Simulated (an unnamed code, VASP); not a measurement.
# Cross-check of Hf2Sc (Hf-Sc-Hf stack, (111) layers) between VASP and the unnamed code, part 2 of 2

Wanted: the spread between two codes on one cell, functional and k mesh. The cell is taken from a series of runs on this material, whose earlier steps may have relaxed, scaled, displaced or heated it; both programs get it as it stands.

VASP 6.6.1 and the unnamed code.

So far: Set-up; VASP: zone-centre phonons, PBE.

## Step 3: unnamed code: zone-centre phonons, PBE

Level of this step: the unnamed code beside VASP: Kohn-Sham DFT, plane waves, PBE (unnamed code).

The unnamed code runs on its PAW soft_1 files.

The same cell, functional, mesh and smearing now go to the unnamed code, which takes its cutoff from its data sets.

input.yaml reads:

```yaml
crystal:
  lattice:
    - [3.0877620723, 0.0, 0.0]
    - [-1.5438810361, 2.6740803954, 0.0]
    - [0.0, 0.0, 34.5236769039]
  atoms:
    - { symbol: Hf, position: [0.0, 0.0, 0.1610566476] }
    - { symbol: Sc, position: [0.3333333333, 0.6666666667, 0.2369654896] }
    - { symbol: Hf, position: [0.6666666667, 0.3333333333, 0.3128743315] }
  periodic: [true, true, false]
kpoints:
  mp_grid: { grid: [9, 9, 1] }
hamiltonian:
  xc: pbe
  pseudopotentials: { kind: paw, paw: { folder: soft_1 } }
scf:
  occupations: { method: methfessel_paxton, width: 0.2 }
output:
  eigenvalues: true
phonons:
  method: dfpt
  qmesh: [3, 3, 1]
  temperatures: { t_max: 1000, t_step: 50 }
  qpath:
    path:
      - [0.0, 0.0, 0.0]
      - [0.5, 0.0, 0.0]
      - [0.33333333, 0.33333333, 0.0]
      - [0.0, 0.0, 0.0]
    npoints: 10
  electrical_resistivity:
    mesh: [12, 12, 1]
    temperatures: [20.0, 50.0, 77.0, 100.0, 150.0, 200.0, 300.0, 400.0, 600.0, 800.0]
  superconductivity: { mesh: [12, 12, 1] }
```

Command:

```console
$ dft run input.yaml --threads 4 --pin off --max-ram 12288MiB --backend cpu --events-out ev --progress --plain --runs-dir out
```

Numbers of over 12 decimals in the logs are rounded to 6 here.

Output:

```text
Warning: crystal.symmetry: narrowed to the stabiliser of the run's FFT grids — unitary ops 12 → 6. A phonons.method: dfpt run fills in the rows of the dynamical matrix that it does not solve by its symmetry operations, which is exact only for operations that map its FFT grids onto themselves: filled in by any other, the frequencies could depend on the order in which like atoms are typed, or, by more than the grids' own error, on where the crystal sits among the grids' points. Excluded: 6 operations. The run can therefore solve more perturbations, solve them on more k-points, or both, and cost more. [rest of the remark cut]
Engine: dft, aarch64-unknown-linux-gnu
Pseudopotentials: kind: paw
Pseudopotential: Hf, paw, valence charge 26, recommended cutoff 420 eV (normal), soft_1/Hf.paw
Pseudopotential: Sc, paw, valence charge 11, recommended cutoff 420 eV (normal), soft_1/Sc.paw
Functional definition: PBE
  parameter kappa = 0.804
  parameter beta = 0.066725
  exchange = pbe_x(kappa = kappa, mu = beta*pi^2/3)
  correlation = pbe_c(beta = beta)
Crystal: 3 atoms, lattice volume = 285.059 Å³
Basis set: ecut = 420 eV, 5551 PW (Γ), exchange–correlation on 48×48×480 points (8 copies of the dense FFT grid, shifted against one another)
Bands: 38, of which v1, the nominal top of the filled ones, is band 32 counted from 1 (31 counted from 0)
Symmetry: 12 space group operations
k-points: 12 of 81 (irreducible under 6 space group operations, time reversal used)
Non-local potential: Hf, projectors of the file, l = 0: 3, l = 1: 2, l = 2: 2, l = 3: 3
Non-local potential: Sc, projectors of the file, l = 0: 3, l = 1: 2, l = 2: 3, l = 3: 1
PAW form: soft (Blöchl's): semilocal exchange-correlation on the pseudo side does not see the compensation charge
PAW one-centre angular grid: Hf, 590 points (default); XC on 64 Gauss nodes
PAW one-centre angular grid: Sc, 590 points (default); XC on 64 Gauss nodes
Initial density: superposition of atomic densities (neutral atoms: chi_scale 0, normalization atom)
Initial wavefunctions: pseudopotential atomic-orbital guess
Functional: x = pbe(κ = 0.804, μ = 0.219515), c = pbe(β = 0.066725)
SCF iter   1: F=—  HF=-33580.444634 eV  |F-HF|=—  |Δ(HF+E_count)|=         —  Δρ=3.08e-2  dr2=3.57e1  ethr=3.10e-3  ⟨swp⟩=9.8  Hψ=2407  notcnv=0
preconditioner: auto → LDOS  [metal: Δε(μ)=0.029 eV  Ē_g=16.508 eV  σ=0.200 eV  W_gap=0.12  n_scr=22 (ndim 8)  ℏωp=16.6 eV  f_vac=0.710  D(μ)=6.28/eV (n_scr^D=20)  β→1.0]
SCF iter   2: F=—  HF=-33578.187846 eV  |F-HF|=—  |Δ(HF+E_count)|=    2.26e0  S|Δr|=    0.00e0  Δρ=1.69e-2  dr2=2.55e0  ethr=3.10e-3  ⟨swp⟩=4.1  Hψ=1115  notcnv=0  defer=4
SCF iter   3: F=—  HF=-33578.128453 eV  |F-HF|=—  |Δ(HF+E_count)|=   5.94e-2  S|Δr|=    0.00e0  Δρ=8.37e-3  dr2=1.97e0  ethr=3.10e-3  ⟨swp⟩=4.2  Hψ=1090  notcnv=0  defer=4
[...]
--- Phonons (Γ-DFPT): 6 representative perturbations + reference (Σ response iterations 36) ---
  ASR residual: 5.421e-5 → 0.000e0 eV/Å²; symmetrization residual: 1.875e-7 eV/Å²
  The last average, over the group as it would stand without the narrowing to the FFT grids, took up to 2.137e-7 eV/Å² of the zone centre's force constants
  ASR residual per site (eV/Å²): 1.22e-5 5.42e-5 1.19e-5
  Γ frequencies (cm⁻¹): 0.00 0.00 0.00 36.05 36.05 57.90 103.41 119.48 119.48
--- Phonons (arbitrary-q DFPT): 3 irreducible q on the 3×3×1 mesh ---
  q = [0.0000, 0.0000, 0.0000] (star 1, of the zone-centre solve; hermiticity 1.79e-7, symmetrization 1.72e-10, taken by the last average 1.02e-7): -0.00 -0.00 0.00 36.05 36.05 57.90 103.41 119.48 119.48
  q = [0.0000, 0.3333, 0.0000] (star 6, 9 solved perturbations on 45 of 81 k-point pairs; hermiticity 4.30e-8, symmetrization 8.57e-10, taken by the last average 2.97e-8): 22.47 48.15 63.70 75.95 79.70 93.70 153.10 164.04 217.77
  q = [0.3333, 0.3333, 0.0000] (star 2, 6 solved perturbations in 192 linear systems a pass and spin channel, the states on 45 of 81 k-point pairs; hermiticity 4.60e-8, symmetrization 1.82e-8, taken by the last average 3.57e-8): 38.08 44.84 44.84 67.28 83.15 83.15 173.85 207.36 207.36
  sum rule: each row above includes the acoustic sum rule's correction from the zone centre's row sums; it moved no ω² by more than (0.57 cm⁻¹)²
  mesh force constants: q→R imaginary residual 0.00e0; ASR residual 5.421e-5 → 0.000e0 eV/Å²; symmetrization residual 4.441e-15 eV/Å²
  interpolated dispersion: 31 rows × 9 modes
  density of states and harmonic sums: on the 24×24×1 q-mesh, interpolated from the force constants of a 3×3×1 supercell (no non-analytic term)
  largest difference from the sums on the solved wave vectors: F 8.85e-2 eV, S 1.17e-4 and C_V 2.83e-5 eV/K
  zero-point energy: 0.054970 eV/cell   skipped modes (ω ≤ 0): 3   left out of the sums: 5.79e-4 of the cell's modes: C_V's classical limit lies that fraction below 3 k_B per atom; for a crystal, a wire or a layer, F and S can be off by more, and a phonons.interpolated_qmesh denser along its periods is the remedy for the sampling
--- Electrical resistivity: potentials and phonons of a 3×3×1 supercell ---
  scattering by harmonic phonons alone, with no dipole-dipole term; scattering by other electrons, impurities, surfaces and spin disorder is left out, and so is spin–orbit coupling
  the resistivity is that of a variational response, whose dependence on the energy is improved iteratively
[...]
at the Fermi level of each mesh (of a tensor half of its trace):
           mesh   spin    states/(eV spin)  plasma energy (eV)         λ      λ_tr    ħω_log (meV)
        12×12×1                     4.6209              2.1114    2.6771    2.4746           4.369
          6×6×1                     4.6119              3.3853    2.1924    2.0340           6.016
          3×3×1                    83.7712              1.5018   18.4011   57.3115           7.810
  resistivity on the deck's mesh, µΩ·cm:
     T (K)       trace/2  mesh converged            xx            yy            zz    lowest order   relaxation time
     20.00      1.4155e1              no      1.4155e1      1.4155e1      0.0000e0        2.2586e1          1.4003e1
     50.00      7.0016e1              no      7.0016e1      7.0016e1      0.0000e0        8.9095e1          7.0035e1
     77.00      1.1765e2              no      1.1765e2      1.1765e2      0.0000e0        1.4350e2          1.1781e2
    100.00      1.5441e2              no      1.5441e2      1.5441e2      0.0000e0        1.8486e2          1.5462e2
    150.00      2.2844e2              no      2.2844e2      2.2844e2      0.0000e0        2.6773e2          2.2876e2
    200.00      3.0115e2              no      3.0115e2      3.0115e2      0.0000e0        3.4873e2          3.0169e2
    300.00      4.4786e2              no      4.4786e2      4.4786e2      0.0000e0        5.1186e2          4.4896e2
    400.00      5.9187e2              no      5.9187e2      5.9187e2      0.0000e0        6.7247e2          5.9337e2
    600.00      8.5843e2              no      8.5843e2      8.5843e2      0.0000e0        9.7543e2          8.5863e2
    800.00      1.1030e3              no      1.1030e3      1.1030e3      0.0000e0        1.2625e3          1.0994e3
  sheet resistance at 20 K: 41.00 Ω
  mean free path at 20 K (of a tensor half of its trace): 36.1 nm by what each carries, 19.2 by the Fermi surface alone
  Hall coefficient in a weak field at 20 K (along the normal): 1.292e-9 m³/C (how far it moves between the two finest meshes is not known); by each state's relaxation time: 1.256e-9 m³/C; by a constant relaxation time: 3.261e-11 m³/C
  sheet resistance at 50 K: 202.8 Ω
  mean free path at 50 K (of a tensor half of its trace): 6.36 nm by what each carries, 3.88 by the Fermi surface alone
  Hall coefficient in a weak field at 50 K (along the normal): 9.404e-10 m³/C (how far it moves between the two finest meshes is not known); by each state's relaxation time: 9.425e-10 m³/C; by a constant relaxation time: 3.020e-11 m³/C
  sheet resistance at 77 K: 340.8 Ω
  mean free path at 77 K (of a tensor half of its trace): 3.65 nm by what each carries, 2.31 by the Fermi surface alone
  Hall coefficient in a weak field at 77 K (along the normal): 8.452e-10 m³/C (how far it moves between the two finest meshes is not known); by each state's relaxation time: 8.541e-10 m³/C; by a constant relaxation time: 2.840e-11 m³/C
  sheet resistance at 100 K: 447.2 Ω
  mean free path at 100 K (of a tensor half of its trace): 2.72 nm by what each carries, 1.76 by the Fermi surface alone
  Hall coefficient in a weak field at 100 K (along the normal): 7.800e-10 m³/C (how far it moves between the two finest meshes is not known); by each state's relaxation time: 7.932e-10 m³/C; by a constant relaxation time: 2.753e-11 m³/C
  sheet resistance at 150 K: 661.7 Ω
  mean free path at 150 K (of a tensor half of its trace): 1.79 nm by what each carries, 1.19 by the Fermi surface alone
  Hall coefficient in a weak field at 150 K (along the normal): 6.578e-10 m³/C (how far it moves between the two finest meshes is not known); by each state's relaxation time: 6.775e-10 m³/C; by a constant relaxation time: 2.706e-11 m³/C
  sheet resistance at 200 K: 872.3 Ω
  mean free path at 200 K (of a tensor half of its trace): 1.35 nm by what each carries, 0.901 by the Fermi surface alone
  Hall coefficient in a weak field at 200 K (along the normal): 5.685e-10 m³/C (how far it moves between the two finest meshes is not known); by each state's relaxation time: 5.909e-10 m³/C; by a constant relaxation time: 2.609e-11 m³/C
  sheet resistance at 300 K: 1297 Ω
  mean free path at 300 K (of a tensor half of its trace): 0.906 nm by what each carries, 0.606 by the Fermi surface alone
  Hall coefficient in a weak field at 300 K (along the normal): 4.432e-10 m³/C (how far it moves between the two finest meshes is not known); by each state's relaxation time: 4.642e-10 m³/C; by a constant relaxation time: 1.546e-11 m³/C
  sheet resistance at 400 K: 1714 Ω
  mean free path at 400 K (of a tensor half of its trace): 0.687 nm by what each carries, 0.459 by the Fermi surface alone
  Hall coefficient in a weak field at 400 K (along the normal): 3.441e-10 m³/C (how far it moves between the two finest meshes is not known); by each state's relaxation time: 3.592e-10 m³/C; by a constant relaxation time: -6.739e-12 m³/C
  sheet resistance at 600 K: 2486 Ω
  mean free path at 600 K (of a tensor half of its trace): 0.477 nm by what each carries, 0.316 by the Fermi surface alone
  Hall coefficient in a weak field at 600 K (along the normal): 1.804e-10 m³/C (how far it moves between the two finest meshes is not known); by each state's relaxation time: 1.828e-10 m³/C; by a constant relaxation time: -6.328e-11 m³/C
  sheet resistance at 800 K: 3195 Ω
  mean free path at 800 K (of a tensor half of its trace): 0.371 nm by what each carries, 0.246 by the Fermi surface alone
  Hall coefficient in a weak field at 800 K (along the normal): 7.839e-11 m³/C (how far it moves between the two finest meshes is not known); by each state's relaxation time: 7.385e-11 m³/C; by a constant relaxation time: -1.075e-10 m³/C
  the resistivity times a path that all electrons share, by the Fermi surface of the deck's mesh alone (half of the trace): 2.715e-15 Ω·m²
  not converged in the mesh (λ; λ_tr; the resistivity at 20 K by 56.75 %; the resistivity at 50 K by 58.50 %; the resistivity at 77 K by 57.27 %; the resistivity at 100 K by 54.77 %; the resistivity at 150 K by 48.62 %; the resistivity at 200 K by 43.23 %; the resistivity at 300 K by 35.73 %; the resistivity at 400 K by 30.51 %; the resistivity at 600 K by 23.72 %; the resistivity at 800 K by 20.69 %): between neighb [...]
  vibrations of 9 cells: unjudged by the run; compare a larger repeat
  the changes of the potential over all sites missed a rigid shift's by 0.55 % (the site terms' by 0.01 %)
[the section on superconductivity is kept apart]
```

Elapsed: 5.8 min, on 4 threads of Arm Neoverse V2, shared host; peak memory 3.8 GiB.

In the SCF lines HF is the Harris–Foulkes energy and dr2 the Hartree energy of the density residual, in eV; the loop may stop once dr2 is under the threshold and the program's other checks hold. Hψ counts applications of the Hamiltonian.

## Step 4: Side by side

Known differences besides the potentials themselves: the unnamed code cuts the interaction across the vacuum, VASP repeats the sheet without a dipole correction; VASP's run holds the zone centre alone; the data sets hold 63 valence electrons in the unnamed code (on its PAW soft_1 files) and 31 in VASP; the cutoff is 420 eV in the unnamed code and 500 eV in VASP. Total energies have different zeros and are not compared.

Compared:

| quantity | unnamed code | VASP | difference |
| --- | --- | --- | --- |
| optical mode 1 to 2 (cm⁻¹) | 36.0 | 36.0 | +0.1 |
| optical mode 3 (cm⁻¹) | 57.9 | 57.7 | +0.29 % |
| optical mode 4 (cm⁻¹) | 103.4 | 104.5 | -1.08 % |
| optical mode 5 to 6 (cm⁻¹) | 119.5 | 118.0 | +1.28 % |

Modes are paired by rising frequency, not by their patterns, so a pair may set unlike modes beside each other; they are those without the splitting of longitudinal modes. Where the cell holds vacuum, a pressure given here is an average over it and none of the material.

## Step 5: What came out

* r.m.s. difference of the optical zone-centre modes, each program's sorted by frequency (zone-centre phonons, PBE): 0.99 cm⁻¹
* difference in optical mode 5 to 6 (zone-centre phonons, PBE): +1.3 %

**Reading.** The r.m.s. difference of the optical zone-centre modes, each program's sorted by frequency is 0.99 cm⁻¹ (zone-centre phonons, PBE). The data sets hold unlike numbers of valence electrons (63 in the unnamed code and 31 in VASP), so part of the differences may come from the potentials. Among the rows given in per cent, the largest difference of the zone-centre phonons, PBE pair is in optical mode 5 to 6, +1.3 %. Such differences can come from data sets, numerical settings and the points named under the comparisons, not from the functional's error against experiment.

[Lines on the potential files, build, host, timing and source positions are cut from VASP's logs without a mark.]

[Logs are printed without paths, hosts, clocks, repeated set-up lines and the standing remarks that a program may print on its own settings, such as how far it seeks lower states.]

[Hosts, paths, dates, database ids (printed as entryN), source tags and the programs' standing remarks are cut or masked in the printed files.]

[VASP runs that did not converge can be left out without a line of their own.]
